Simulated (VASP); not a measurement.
These are PBE GGA, VASP's PBE PAW potentials (set 64) (plane waves; VASP) settings.

The input files of a VASP run:

**INCAR**
```
SYSTEM = Ga31As32Si
LCHARG = F
NUPDOWN = 1
SIGMA = 0.05   ! width (eV)
LASPH = T
ISMEAR = 0
ALGO = Fast
PREC = Normal
GGA = PE
LMAXMIX = 4
LREAL = Auto   ! projection in real space or not
NELECT = 255.0
LHYPERFINE = T
LORBIT = 11   ! lm-projected
NELMIN = 4
NELM = 100   ! most electronic steps
MAGMOM = 64*0.0156
ISPIN = 2   ! spin-polarised
ENCUT = 400
EDIFF = 1E-6   ! SCF stop (eV)
LWAVE = T
ISYM = 0
```

File KPOINTS:
```
Regular mesh
0
gamma
 1 1 1
```

POSCAR:
```
Ga31As32Si
1
   11.5222104212     0.0000000000     0.0000000000
    0.0000000000    11.5222104212     0.0000000000
    0.0000000000     0.0000000000    11.5222104212
Ga As Si
31 32 1
Direct
  0.5000194908   0.0002524051   0.0003630752
  0.7505336689   0.2493589546   0.0010249455
  0.7505466304   0.0007282101   0.2496900080
  0.0000126837   0.0000594105   0.0000460170
  0.2496637160   0.2495808189   0.9996704094
  0.4999347792   0.4999785229   0.0002569439
  0.7505002315   0.7506089437   0.9993746239
  0.2496428491   0.9997055109   0.2497022505
  0.4973045296   0.2505034347   0.2505781587
  0.7498211973   0.5031195666   0.2503923132
  0.4999606222   0.0001215841   0.5000192121
  0.7498501199   0.2502296122   0.5031547013
  0.7505155824   0.9993691341   0.7505603533
  0.9999039594   0.5000031016   0.0004155029
  0.2494067351   0.7506820841   0.0009679531
  0.9994188385   0.2496122680   0.2496374712
  0.2502935319   0.4971717374   0.2503722374
  0.5030181986   0.7499075096   0.2503403491
  0.9998171417   0.0000259735   0.5000706339
  0.2501693990   0.2502429616   0.4972371030
  0.7496336704   0.7496388618   0.4972601006
  0.2494771777   0.0007620584   0.7506207487
  0.5030039848   0.2501986372   0.7500809689
  0.7499725471   0.4970060568   0.7501014423
  0.0006865579   0.7507086055   0.2496706602
  0.0000724545   0.5000268239   0.5000112405
  0.2501302890   0.7499775824   0.5030386014
  0.0008158795   0.2493994519   0.7506734335
  0.2498470603   0.5030264046   0.7501275251
  0.4969400511   0.7500144800   0.7502308741
  0.9992117934   0.7507212847   0.7505180115
  0.6246005837   0.1259366923   0.1261854636
  0.8740566522   0.3753338930   0.1260906556
  0.8741298043   0.1259466472   0.3753559946
  0.1248988366   0.1249227953   0.1249150978
  0.3748251154   0.3747511731   0.1243714339
  0.6252416908   0.6252688755   0.1241791387
  0.8750978732   0.8751392226   0.1248963137
  0.3748406805   0.1243505106   0.3748194042
  0.6214794058   0.3788763160   0.3789594167
  0.8758586673   0.6253303335   0.3748437789
  0.6252030040   0.1241233318   0.6252635676
  0.8759863268   0.3747270792   0.6253156287
  0.8750881420   0.1248621819   0.8751261680
  0.1258329312   0.6246692358   0.1260340035
  0.3753596247   0.8742396057   0.1260313656
  0.1242434454   0.3747533617   0.3747532199
  0.3787177601   0.6214402755   0.3788063357
  0.6252821259   0.8758301472   0.3748500391
  0.1258160403   0.1257502933   0.6246358268
  0.3784963983   0.3786763924   0.6216093702
  0.6212376037   0.6213120490   0.6217598757
  0.8739979886   0.8741248701   0.6246301373
  0.3752968143   0.1258294900   0.8742757845
  0.6253456610   0.3746574735   0.8760452642
  0.8742505022   0.6247196433   0.8742397204
  0.1258839562   0.8743102525   0.3753383136
  0.1240630672   0.6253079801   0.6252486271
  0.3747665002   0.8759127654   0.6252651922
  0.1257778185   0.3752445647   0.8744178117
  0.3745906342   0.6252643622   0.8760428412
  0.6246738484   0.8743230477   0.8742952115
  0.1248771864   0.8751297776   0.8750964599
  0.4999049395   0.5001003692   0.5003846683
```

POTCAR, in this order: Ga As Si (PBE.64 set). Program: vasp_gam. Read from the step before: WAVECAR.

### Question
What will the output report for the largest plane-wave count, FFT grid (NGX, NGY, NGZ)?

### Answer

```json
{
  "largest_plane_wave_count": "13913",
  "FFT grid (NGX, NGY, NGZ)": "56 × 56 × 56"
}
```

The cell is a supercell with a defect, built from GaAs (zinc blende): Si_Ga, charge +2.
